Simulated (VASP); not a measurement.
```xyz
2
Lattice="3.8415 0.0000 0.0000 0.0000 3.8415 0.0000 0.0000 0.0000 3.8415" Properties=species:S:1:pos:R:3 pbc="T T T"
Ce     0.0000     0.0000     0.0000
Hg     1.9208     1.9208     1.9208
```

All values below come from PBE GGA, VASP's PBE PAW potentials (set 64) (plane waves; VASP). Settings: 400 eV cut-off, KSPACING 0.5 per Å, first-order Methfessel-Paxton smearing of 0.10 eV, potentials Ce Hg.

The run has a spin-polarised start. With one Ce per cell, it can only describe ferromagnetic order.

Problem. What does the run give for the cell moment, energy per atom (σ→0), pressure?

Solution. 
The cell moment is 1.19 μB, the energy per atom (σ→0) comes out as -3.342 eV/atom and the pressure is -1.11 GPa.

Problem. Give the moment on each site (PAW-sphere projection).

Solution. 
| site | moment (μB) |
|---|---|
| Ce1 | 0.97 |
| Hg2 | 0.01 |

The structure comes from a computed database's CeHg entry (Pm-3m); how it stands against other phases isn't given here. The cell was not relaxed at this level. The run is one of a series of settings (KGAMMA = .TRUE., KSPACING = 0.5, KPOINTS file removed against the base run). Its k-mesh is coarse for a metal (the base run has 9×9×9), so the moment and pressure needn't be converged.
